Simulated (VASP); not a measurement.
Wanted: the native input for a VASP 6.6.1 run.

```yaml
Task: single point
Functional: PBE
Potentials_or_basis: VASP PAW PBE potentials, release 64 (In_d, Nb_sv, O)
Cutoff: 520 eV
k_mesh: 3 × 3 × 1
Occupations: fermi-dirac, width 0.05 eV
Spin: no spin polarisation
Hubbard_terms: Nb d U = 5.0 eV
Dipole_correction: no
Further_INCAR_settings: ALGO = Fast; EDIFF = 1e-06; NBANDS = 62
```

The structure of NbInO4 lies in POSCAR:

```
NbInO4
1.0
   -4.7570300000      0.0000000000      0.0000000000
    0.1403680000      5.5458640000      0.0000000000
    0.0000000000      0.0000000000    -13.3587640000
In Nb O
2 2 8
Direct
    0.4954407940      0.7176544538      0.8274704157
    0.5096728698      0.3929110054      0.6273581897
    0.0127158818      0.2203766627      0.8300618231
    0.9921270643      0.8989100706      0.6283905457
    0.7424838916      0.7004455933      0.9645031531
    0.2174646390      0.6859455984      0.6670808766
    0.2736874718      0.4135523338      0.8891297878
    0.7502465375      0.4271008088      0.7536081931
    0.7709095616      0.9533006940      0.7419985861
    0.1838910427      0.9354924679      0.9071738972
    0.2187983864      0.1470099159      0.6891454179
    0.7520413726      0.1279021628      0.9437117835
```

The cell was built by a generator and needn't be a form met in nature.

One way to write it, as run:

INCAR

```
  PREC = Accurate
  ENCUT = 520
  EDIFF = 1E-6
  ISMEAR = -1
  SIGMA = 0.05
  LREAL = False
  LASPH = True
  NELM = 150
  ALGO = Fast
  ISIF = 2
  LWAVE = False
  LCHARG = False
  LMAXMIX = 4
  LDAU = True
  LDAUTYPE = 2
  LDAUL = -1 2 -1
  LDAUU = 0 5 0
  LDAUJ = 0 0 0
  LDAUPRINT = 1
  GGA = PE
  NBANDS = 62
```

KPOINTS

```
Automatic mesh
0
Gamma
  3 3 1
```

Potentials or basis: VASP PAW PBE potentials, release 64 (In_d, Nb_sv, O).

Command:

```console
$ cat potpaw_PBE.64/In_d/POTCAR potpaw_PBE.64/Nb_sv/POTCAR potpaw_PBE.64/O/POTCAR > POTCAR
$ mpirun -np 1 vasp_std > vasp.out
```

Results of the run:

| Quantity | Value |
| --- | --- |
| Largest force | 5.516 eV/Å |
| Band gap on the k mesh | none (metal or under the smearing width) |

Caveat: the k mesh is coarse (spacing up to 0.44 Å⁻¹), so the values aren't converged; U without spin polarisation on a metal has little footing.

Run time: 5.2 min on 1 thread of Intel(R) Xeon(R) Platinum 8559C (Emerald Rapids), with other jobs on the host, peak memory 0.41 GiB.
